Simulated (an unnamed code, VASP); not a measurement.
# RuAu in two plane-wave programs

Aim: how closely do two programs agree when they are given the same cell, functional and k mesh? The cell is generated by rule, not measured, and may not be a known phase. The cell is taken from a series of runs on this material, whose earlier steps may have relaxed, scaled, displaced or heated it; both programs get it as it stands.

Program: the unnamed code. Level of theory: plane waves, with VASP 6.6.1 beside it; LDA. Results are calculated unless marked as measured.

The structure was built from a prototype and need not be the compound's stable phase.

**1. The starting structure**

Symmetry: Pm-3m, No. 221, cubic system. The conventional cell has a = 3.085 Å, b = 3.085 Å, c = 3.085 Å, α = 90.00°, β = 90.00°, γ = 90.00°. Nearest to Au lie 8 Ru at 2.67 Å. Nearest to Ru lie 8 Au at 2.67 Å. Farther neighbours are not listed.

Coordinates:

```xyz
2
Lattice="3.0848 0.0000 0.0000 0.0000 3.0848 0.0000 0.0000 0.0000 3.0848" Properties=species:S:1:pos:R:3 pbc="T T T"
Au    0.0000    0.0000    0.0000
Ru    1.5424    1.5424    1.5424
```

**2. VASP: relaxation of cell and atoms, LDA**

The relaxed volume is the usual yardstick between codes: in a stiff, nearly cubic crystal its relative difference is about their pressure difference at one cell divided by the bulk modulus.

Lines of VASP's logs that name or quote its potential files are left out.

Input file INCAR:

```
SYSTEM = RuAu
PREC = Accurate
ENCUT = 600
EDIFF = 1E-6
ISMEAR = 0
SIGMA = 0.1
LREAL = .FALSE.
LASPH = .TRUE.
NELM = 80
ALGO = Normal
ISIF = 3
LWAVE = .FALSE.
LCHARG = .FALSE.
GGA = CA
IBRION = 2
NSW = 100
EDIFFG = -0.003
```

Input file POSCAR:

```
RuAu
1.0
    3.0848024800      0.0000000000      0.0000000000
    0.0000000000      3.0848024800      0.0000000000
    0.0000000000      0.0000000000      3.0848024800
Au Ru
1 1
Direct
    0.0000000000      0.0000000000      0.0000000000
    0.5000000000      0.5000000000      0.5000000000
```

Input file KPOINTS:

```
Automatic mesh
0
G
  10 10 10
  0 0 0
```

PAW data sets: Au and Ru_pv (LDA family, release 64).

Started as:

```bash
$ mpirun -np 1 vasp_std > vasp.out
```

Numbers of over 12 decimals in the logs are rounded to 6 here.

Log:

```text
[banner, memory and clock lines left out]
POSCAR found type information on POSCAR AuRu
 POSCAR found :  2 types and       2 ions
 LDA part: xc-table for (Slater(with rela. corr.)+CA(PZ))
 , standard interpolation
 POSCAR, INCAR and KPOINTS ok, starting setup
 FFT: planning ... GRIDC
 FFT: planning ... GRID_SOFT
 FFT: planning ... GRID
 WAVECAR not read
 entering main loop
N       E                     dE             d eps       ncg     rms          rms(c)
DAV:   1     0.215553313561E+03    0.21555E+03   -0.16045E+04  1808   0.177E+03
DAV:   2    -0.115318164882E+02   -0.22709E+03   -0.22392E+03  1992   0.439E+02
DAV:   3    -0.150911144477E+02   -0.35593E+01   -0.35368E+01  2104   0.590E+01
DAV:   4    -0.151123555737E+02   -0.21241E-01   -0.21239E-01  2280   0.441E+00
DAV:   5    -0.151126387922E+02   -0.28322E-03   -0.28322E-03  2144   0.463E-01    0.170E+01
DAV:   6    -0.140378734282E+02    0.10748E+01   -0.31588E+00  1832   0.185E+01    0.937E+00
DAV:   7    -0.139816883185E+02    0.56185E-01   -0.99164E-01  1864   0.963E+00    0.342E+00
DAV:   8    -0.139281795906E+02    0.53509E-01   -0.26638E-01  1824   0.613E+00    0.262E+00
DAV:   9    -0.139229100049E+02    0.52696E-02   -0.10787E-02  1984   0.124E+00    0.369E-01
DAV:  10    -0.139224733494E+02    0.43666E-03   -0.22258E-03  1928   0.523E-01    0.465E-02
DAV:  11    -0.139224719777E+02    0.13716E-05   -0.43024E-05  2216   0.711E-02    0.121E-02
DAV:  12    -0.139224713070E+02    0.67078E-06   -0.35429E-06  2016   0.202E-02
   1 F= -.13922471E+02 E0= -.13917702E+02  d E =-.139225E+02
[...]
2 F= -.13888879E+02 E0= -.13883755E+02  d E =0.335927E-01
[...]
3 F= -.13928904E+02 E0= -.13924040E+02  d E =-.643296E-02
       N       E                     dE             d eps       ncg     rms          rms(c)
DAV:   1    -0.139289455147E+02   -0.41219E-04   -0.84388E-04  1792   0.333E-01    0.454E-02
DAV:   2    -0.139289094342E+02    0.36080E-04   -0.21754E-04  1832   0.135E-01    0.130E-02
DAV:   3    -0.139289060252E+02    0.34090E-05   -0.30068E-05  1800   0.630E-02    0.133E-02
DAV:   4    -0.139289054356E+02    0.58965E-06   -0.41872E-06  1416   0.219E-02
   4 F= -.13928905E+02 E0= -.13924044E+02  d E =-.643413E-02
[... lines that VASP prints between these steps are left out, but for these:]
 ZBRENT: interpolating
 reached required accuracy - stopping structural energy minimisation
```

From OUTCAR (step 2):

```text
 ion  position               nearest neighbor table
   1  0.000  0.000  0.000-   2 2.67   2 2.67   2 2.67   2 2.67   2 2.67   2 2.67   2 2.67   2 2.67

   2  0.500  0.500  0.500-   1 2.67   1 2.67   1 2.67   1 2.67   1 2.67   1 2.67   1 2.67   1 2.67

----------------------------------------------------------------------------------------

  volume of cell :      29.3550

  direct lattice vectors                    reciprocal lattice vectors
     3.084802480  0.000000000  0.000000000     0.324169864  0.000000000  0.000000000
     0.000000000  3.084802480  0.000000000     0.000000000  0.324169864  0.000000000
     0.000000000  0.000000000  3.084802480     0.000000000  0.000000000  0.324169864

 Following reciprocal coordinates:
            Coordinates               Weight
  0.000000  0.000000  0.000000      1.000000
  0.100000  0.000000  0.000000      6.000000
  0.200000  0.000000  0.000000      6.000000
  0.300000  0.000000  0.000000      6.000000
  0.400000  0.000000  0.000000      6.000000
  0.500000  0.000000  0.000000      3.000000
  0.100000  0.100000  0.000000     12.000000
  0.200000  0.100000  0.000000     24.000000
  0.300000  0.100000  0.000000     24.000000
  0.400000  0.100000  0.000000     24.000000
  0.500000  0.100000  0.000000     12.000000
  0.200000  0.200000  0.000000     12.000000
  0.300000  0.200000  0.000000     24.000000
  0.400000  0.200000  0.000000     24.000000
  0.500000  0.200000  0.000000     12.000000
  0.300000  0.300000  0.000000     12.000000
  0.400000  0.300000  0.000000     24.000000
  0.500000  0.300000  0.000000     12.000000
  0.400000  0.400000  0.000000     12.000000
  0.500000  0.400000  0.000000     12.000000
  0.500000  0.500000  0.000000      3.000000
  0.100000  0.100000  0.100000      8.000000
  0.200000  0.100000  0.100000     24.000000
  0.300000  0.100000  0.100000     24.000000
 [... further k-points ...]
   k-points           NKPTS =     56   k-points in BZ     NKDIM =     56   number of bands    NBANDS=     16
[...]
10       9.6472      2.00000
     11       9.9731      2.00000
     12      10.1071      2.00000
     13      10.1457      2.00000
     14      11.9631      0.00000
     15      17.3299      0.00000
     16      18.3275      0.00000

 k-point    13 :       0.3000    0.2000    0.0000
  band No.  band energies     occupation
      1     -31.2199      2.00000
      2     -31.1732      2.00000
      3     -31.1235      2.00000
      4       3.7931      2.00000
      5       4.9914      2.00000
      6       5.6803      2.00000
      7       6.0431      2.00000
      8       6.5964      2.00000
      9       6.8920      2.00000
     10       9.4315      2.00000
     11       9.5247      2.00000
     12      10.0981      2.00000
     13      10.3502      2.00000
     14      11.8570      0.00000
     15      15.4101      0.00000
     16      19.4816      0.00000

 k-point    14 :       0.4000    0.2000    0.0000
  band No.  band energies     occupation
      1     -31.2538      2.00000
      2     -31.1702      2.00000
      3     -31.1211      2.00000
      4       4.2801      2.00000
      5       5.0839      2.00000
      6       5.9268      2.00000
      7       6.0282      2.00000
      8       6.5842      2.00000
      9       7.2966      2.00000
     10       9.0671      2.00000
     11       9.2821      2.00000
     12      10.3824      2.00000
     13      10.5868      2.00000
     14      11.5338      0.00000
     15      13.5973      0.00000
     16      20.9334      0.00000

 k-point    15 :       0.5000    0.2000    0.0000
  band No.  band energies     occupation
      1     -31.2667      2.00000
      2     -31.1690      2.00000
      3     -31.1202      2.00000
      4       4.4890      2.00000
      5       5.0601      2.00000
      6       5.9851      2.00000
      7       6.0796      2.00000
      8       6.4027      2.00000
      9       7.9688      2.00000
     10       8.8241      2.00000
     11       9.0906      2.00000
     12      10.6337      2.00000
     13      10.6861      2.00000
     14      11.2743      0.10234
     15      12.8273      0.00000
     16      21.8833      0.00000

 [... further k-points ...]

------------------------ aborting loop because EDIFF is reached ----------------------------------------

  FORCE on cell =-STRESS in cart. coord.  units (eV):
  Direction    XX          YY          ZZ          XY          YZ          ZX
  --------------------------------------------------------------------------------------
  augment   142.75407   142.75407   142.75407     0.00000     0.00000     0.00000
  -------------------------------------------------------------------------------------
  Total        0.0021693      0.0021693      0.0021693      0.0000000      0.0000000     -0.0000000
  in kB        0.1165190      0.1165190      0.1165190      0.0000000      0.0000000     -0.0000000
  external PRESSURE =       0.1165190 kB  Pullay stress =       0.0000000 kB

 VOLUME and BASIS-vectors are now :
 -----------------------------------------------------------------------------
  energy-cutoff  :      600.00
  volume of cell :       29.83
      direct lattice vectors                 reciprocal lattice vectors
     3.101317720  0.000000000  0.000000000     0.322443584  0.000000000 -0.000000000
    -0.000000000  3.101317720  0.000000000    -0.000000000  0.322443584  0.000000000
     0.000000000 -0.000000000  3.101317720    -0.000000000 -0.000000000  0.322443584

 POSITION                                       TOTAL-FORCE (eV/Angst)
 -----------------------------------------------------------------------------------
      0.00000      0.00000      0.00000         0.000000      0.000000      0.000000
      1.55066      1.55066      1.55066        -0.000000     -0.000000      0.000000
 -----------------------------------------------------------------------------------
    total drift:                                0.000000      0.000000      0.000000

  FREE ENERGIE OF THE ION-ELECTRON SYSTEM (eV)
  ---------------------------------------------------
  free  energy   TOTEN  =       -13.9289054356 eV

  energy  without entropy=      -13.9191816699  energy(sigma->0) =      -13.92404355

 reached required accuracy - stopping structural energy minimisation

[... 9 further parts left out ...]
```

**3. The unnamed code: relaxation of cell and atoms, LDA**

The unnamed code runs on its default PAW (the set named soft_2) files.

The same cell, functional (in two slightly different forms), mesh and smearing now go to the unnamed code, which takes its cutoff from its data sets.

Input file input.yaml:

```yaml
crystal:
  lattice:
    - [3.08480248, 0.0, 0.0]
    - [0.0, 3.08480248, 0.0]
    - [0.0, 0.0, 3.08480248]
  atoms:
    - { symbol: Au, position: [0.0, 0.0, 0.0] }
    - { symbol: Ru, position: [0.5, 0.5, 0.5] }
kpoints:
  mp_grid: { grid: [10, 10, 10] }
hamiltonian:
  xc: lda
scf:
  occupations: { method: gaussian, width: 0.1 }
output:
  forces: true
  stress: true
  eigenvalues: true
relax:
  adjacent_minimum: "off"
  f_tol: 0.003
  max_steps: 80
  cell: { stress_tol: 0.03 }
```

Started as:

```bash
$ dft run input.yaml --threads 4 --pin off --max-ram 8192MiB --backend cpu --events-out ev --progress --plain --runs-dir out
```

Log:

```text
Engine: dft, x86_64-unknown-linux-gnu
Pseudopotentials: kind: paw
Pseudopotential: Au, paw, valence charge 19, recommended cutoff 420 eV (normal), Au.paw
Pseudopotential: Ru, paw, valence charge 16, recommended cutoff 420 eV (normal), Ru.paw
Functional definition: SPW92
  exchange = slater_x
  correlation = pw_c
Crystal: 2 atoms, lattice volume = 29.355 Å³
Basis set: ecut = 420 eV, 587 PW (Γ)
Bands: 22, of which v1, the nominal top of the filled ones, is band 18 counted from 1 (17 counted from 0)
Symmetry: 48 space group operations
Space group: Pm-3m (ITA 221), of the structure as read, at distance tolerance 3.1e-5 Å
k-points: 56 of 1000
Non-local potential: Au, projectors of the file, l = 0: 3, l = 1: 2, l = 2: 2, l = 3: 1
Non-local potential: Ru, projectors of the file, l = 0: 3, l = 1: 2, l = 2: 2, l = 3: 1
PAW form: soft (Blöchl's): semilocal exchange-correlation on the pseudo side does not see the compensation charge
PAW frozen core: Au, regenerated for the run's functional, and the local potential with it (the file was generated under x = pbe(κ = 0.804, μ = 0.219515), c = pbe(β = 0.066725))
PAW frozen core: Ru, regenerated for the run's functional, and the local potential with it (the file was generated under x = pbe(κ = 0.804, μ = 0.219515), c = pbe(β = 0.066725))
PAW one-centre angular grid: Au, 590 points (default); XC on 64 Gauss nodes
PAW one-centre angular grid: Ru, 590 points (default); XC on 64 Gauss nodes
Initial density: superposition of atomic densities (neutral atoms: chi_scale 0, normalization atom), corrected by the library's trained network
Initial wavefunctions: pseudopotential atomic-orbital guess
Functional: x = slater, c = lda
SCF iter   1: F=—  HF=-18622.051378 eV  |F-HF|=—  |Δ(HF+E_count)|=         —  Δρ=1.07e-2  dr2=2.57e-2  ethr=1.77e-3  ⟨swp⟩=4.5  Hψ=4605  notcnv=0
preconditioner: auto → none  [metal: Δε(μ)=0.005 eV  Ē_g=9.472 eV  σ=0.100 eV  W_gap=0.03  n_scr=6 (ndim 8)  ℏωp=29.9 eV  f_vac=0.000  D(μ)=2.00/eV (n_scr^D=18)  sad-step TF]
SCF iter   2: F=—  HF=-18622.048488 eV  |F-HF|=—  |Δ(HF+E_count)|=   2.89e-3  Δρ=6.02e-3  dr2=9.21e-3  ethr=7.35e-5  ⟨swp⟩=1.0  Hψ=1680  notcnv=0
SCF iter   3: F=—  HF=-18622.046456 eV  |F-HF|=—  |Δ(HF+E_count)|=   2.03e-3  Δρ=4.23e-4  dr2=3.55e-5  ethr=2.63e-5  ⟨swp⟩=2.3  Hψ=1591  notcnv=0
SCF iter   4: F=—  HF=-18622.046464 eV  |F-HF|=—  |Δ(HF+E_count)|=   8.06e-6  Δρ=1.47e-4  dr2=4.33e-6  ethr=1.01e-7  ⟨swp⟩=2.0  Hψ=2127  notcnv=0
SCF iter   5: F=—  HF=-18622.046464 eV  |F-HF|=—  |Δ(HF+E_count)|=   2.92e-7  Δρ=2.66e-5  dr2=2.65e-7  ethr=1.24e-8  ⟨swp⟩=2.0  Hψ=2028  notcnv=0
SCF iter   6: F=-18622.046464 eV  HF=-18622.046464 eV  |F-HF|=1.38e-10  |Δ(HF+E_count)|=   4.60e-8  Δρ=3.02e-6  dr2=7.38e-10  ethr=2.86e-10  ⟨swp⟩=5.2  Hψ=4459  notcnv=0
SCF 1 converged in 6 iterations: F = -18622.046464 eV  dr2 = 7.38e-10
  greatest PAW one-centre occupation: 1.003 electrons in one spin orbital (limit 2), on the Au atom at site 0 (counted from 0), in its partial waves of l = 0
relax step   1: F+E_penalty+E_count = -18622.04646374 eV  Δ(F+E_penalty+E_count) = +0.000e0 eV  max|allowed force component| = 1.220e-28 eV/Å  Δτ_max = 0.0000 Å  P = +3.704 GPa  Ω = 29.355 Å³  (6 SCF iters, dr2 threshold 1.00e-7 eV, accepted)
[...]
relax step   3: F+E_penalty+E_count = -18622.05095267 eV  Δ(F+E_penalty+E_count) = -4.489e-3 eV  max|allowed force component| = 7.297e-30 eV/Å  Δτ_max = 0.0000 Å  P = -0.142 GPa  Ω = 29.774 Å³  energy of the carried Pulay correction = -9.033e-5 eV  (7 SCF iters, accepted)
[...]
relax step   4: F+E_penalty+E_count = -18622.05096331 eV  Δ(F+E_penalty+E_count) = -1.064e-5 eV  max|allowed force component| = 1.118e-30 eV/Å  Δτ_max = 0.0000 Å  P = -0.001 GPa  Ω = 29.757 Å³  energy of the carried Pulay correction = -8.688e-5 eV  (6 SCF iters, dr2 threshold 5.07e-8 eV, accepted)
[...]
relax step   5: F+E_penalty+E_count = -18622.05105428 eV  Δ(F+E_penalty+E_count) = -9.097e-5 eV  max|allowed force component| = 5.325e-30 eV/Å  Δτ_max = 0.0000 Å  P = -0.000 GPa  Ω = 29.757 Å³  stress off target by 1.96e-4 GPa  SCF on the basis re-selected at this cell (its energy is not comparable with the rows above)  (8 SCF iters)
basis re-selected at this cell: Δ(F+E_penalty+E_count) = -9.097e-5 eV, ΔP = +0.000 GPa vs the last step (what re-selecting the basis moved, of the pressure what is left beyond the Pulay correction that the steps carried, after the strain that the cell walked since its last selection, with what the two solves' SCF thresholds leave and, on support functions, any second-order correction that the steps lacked; it is no m [...]
SCF converged after 8 iterations
Free energy (F): -18622.051054 eV
Harris-Foulkes:  -18622.051054 eV  (|F-HF|=3.64e-12)
Internal energy: -18622.041299 eV  (E = F + TS)
E sigma→0 (E₀):  -18622.046177 eV
Entropy (-TS):   -0.009755 eV (-4.877 meV/atom)
Fermi energy:    22.280116 eV
--- Per-component energies (eV) ---
  E_band       = -248.860933
  E_kinetic    = 1120.629151
  E_local      = -2890.646867  (includes V_loc(G=0)·N_el)
  E_nonlocal   = 429.492209
  E_hartree    = 1098.728311
  E_xc         = -416.956881
  E_vxc        = -514.846271  (∫ρ·V_xc dr)
  E_paw        = -12764.179552  (= ΣΔE_a)
  E_vpaw       = -590.946782  (= ΣTr[D̂ρ^β])
  E_aug_tail   = 0.001004  (compensation charges beyond the density's cutoff)
  E_ewald      = -5200.203077
  E_core_change = 1.094403  (= ΣΔE_core)
  E_smearing   = -0.009755  (= −TS)
  E_closure    = -0.000000  (closes the sum)
  Σ components = -18622.051054   (vs F -18622.051054, Δ=0.00e0)
--- Forces (eV/Å), atoms counted from 1 ---
  atom   1  Au    -0.00000000     0.00000000    -0.00000000
  atom   2  Ru    -0.00000000     0.00000000     0.00000000
  max |Σ_I F_I| component: 1.10e-29 eV/Å
--- Stress (GPa, compression-positive) ---
       -0.000196      -0.000000      -0.000000
       -0.000000      -0.000196      -0.000000
       -0.000000      -0.000000      -0.000196
  P = ⅓ Tr σ = -0.0002 GPa (-0.002 kbar)
--- Band table (eV; the first three rows and the last of 56) ---
  k-point 0: bands = [... 14 lower, 21.1708, 21.1708, 23.0092, 23.0092, 23.0092, 30.1366, 30.1366, 30.1366]
  k-point 1: bands = [... 14 lower, 21.0138, 21.2330, 22.6755, 22.6755, 22.9063, 29.1833, 30.7313, 30.7313]
  k-point 2: bands = [... 14 lower, 20.5840, 21.3773, 21.9418, 21.9418, 22.6276, 27.2535, 32.2448, 32.2448]
  k-point 55: bands = [... 14 lower, 19.6090, 19.6090, 22.9603, 22.9603, 25.9167, 31.2855, 31.6696, 31.6696]
--- Relaxed structure (4 steps of the walk, 3 accepted, 1 SCFs on fresh bases) ---
  F+E_penalty+E_count = -18622.05105428 eV   max|allowed force component| = 5.325e-30 eV/Å   (the final SCF, on the basis selected at the relaxed cell)
  cell:  # Å, volume = 29.7574 Å³
    - [3.098834, 0, 0]
    - [0, 3.098834, 0.0]
    - [0, 0.0, 3.098834]
  atoms:
    - { symbol: Au, position: [0, 0, 0] }
    - { symbol: Ru, position: [0.5, 0.5, 0.5] }
```

The job ended after 4.5 s (4 threads of Intel Xeon at 2.70GHz, shared host; peak memory 0.38 GiB).

**4. Side by side**

Known differences besides the potentials themselves: the two LDA forms differ slightly; the data sets hold 35 valence electrons in the unnamed code (on its default PAW (the set named soft_2) files) and 25 in VASP; the cutoff is 420 eV in the unnamed code and 600 eV in VASP; VASP's log shows a relativistic correction to its local exchange, the unnamed code's none; the unnamed code adds a Pulay correction to the stress that steers its cell, VASP none. Total energies have different zeros and are not compared.

Both answers:

| quantity | unnamed code | VASP | difference |
| --- | --- | --- | --- |
| volume (Å³) | 29.76 | 29.83 | -0.24 % |
| edge a after relaxation, in the typed setting (Å) | 3.099 | 3.101 | -0.08 % |

**5. Outcome**

* difference in volume (relaxation of cell and atoms, LDA): -0.24 %

**Reading.** The difference in volume is -0.24 % (relaxation of cell and atoms, LDA), within the 1.2 % picked in this series as the mark of a large difference, as far as the stopping tolerances let one tell. The data sets hold unlike numbers of valence electrons (35 in the unnamed code and 25 in VASP), so part of the differences may come from the potentials. How closely two codes agree says nothing of how well the functional describes the real material.

[Lines on the potential files, build, host, timing and source positions are cut from VASP's logs without a mark.]

[Logs are printed without paths, hosts, clocks, repeated set-up lines and the standing remarks that a program may print on its own settings, such as how far it seeks lower states.]

[Hosts, paths, dates, database ids (printed as entryN), source tags and the programs' standing remarks are cut or masked in the printed files.]

[VASP runs that did not converge can be left out without a line of their own.]
